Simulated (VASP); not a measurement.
Here is a VASP 6.6.1 calculation.

Contents of INCAR:

```
SYSTEM = Na2TiSb2O
PREC = Accurate ; ENCUT = 520
EDIFF = 1E-6 ; ISMEAR = -1
SIGMA = 0.1 ; LREAL = .False.
LASPH = .True. ; NELM = 150
ALGO = Fast ; ISIF = 2
LWAVE = .False. ; LCHARG = .False.
ISPIN = 2 ; MAGMOM = 0 0 0 0 0 0
LORBIT = 11 ; LMAXMIX = 4
LDAU = .True. ; LDAUTYPE = 2
LDAUL = -1 -1 2 -1 ; LDAUU = 0 0 1.3 0
LDAUJ = 0 0 0 0 ; LDAUPRINT = 1
GGA = PE ; NBANDS = 34
```

Contents of KPOINTS:

```
Automatic mesh
0
Gamma
  5 5 2
  0.5 0.5 0
```

File POSCAR:

```
Na2TiSb2O
1.0
    0.0010530000      4.1518980000      0.0018100000
    4.1668570000      0.0010530000     -0.0025590000
    2.0890560000      2.0728660000     -8.2951280000
Sb Na Ti O
2 2 1 1
Direct
    0.0977790000      0.1227250000      0.7405130000
    0.8397790000      0.8954480000      0.2338100000
    0.3507640000      0.3350270000      0.3587050000
    0.7107210000      0.6888230000      0.6144920000
    0.0407990000      0.4526930000      0.0035630000
    0.4922890000      0.5654600000      0.9724710000
```

Potentials or basis: VASP PAW PBE potentials, release 64 (Sb, Na_pv, Ti_sv, O).

The run is started by

```console
$ cat potpaw_PBE.64/Sb/POTCAR potpaw_PBE.64/Na_pv/POTCAR potpaw_PBE.64/Ti_sv/POTCAR potpaw_PBE.64/O/POTCAR > POTCAR
$ mpirun -np 1 vasp_std > vasp.out
```

(1) Estimate the largest force.

(2) What does it give for the net moment?

(3) What does it give for the pressure?

Results:

(1) 2.655 eV/Å.

(2) 0.00 μB per cell.

(3) -2.3 GPa.

Caveat: the k mesh is coarse (spacing up to 0.38 Å⁻¹), so the values aren't converged.

Timing: the PBE+U single point behind this (6 atoms in its input) took 6.2 min of wall time on one MPI rank of AMD EPYC 9R45 (Zen 5). The host was shared with other jobs, which can slow a run.
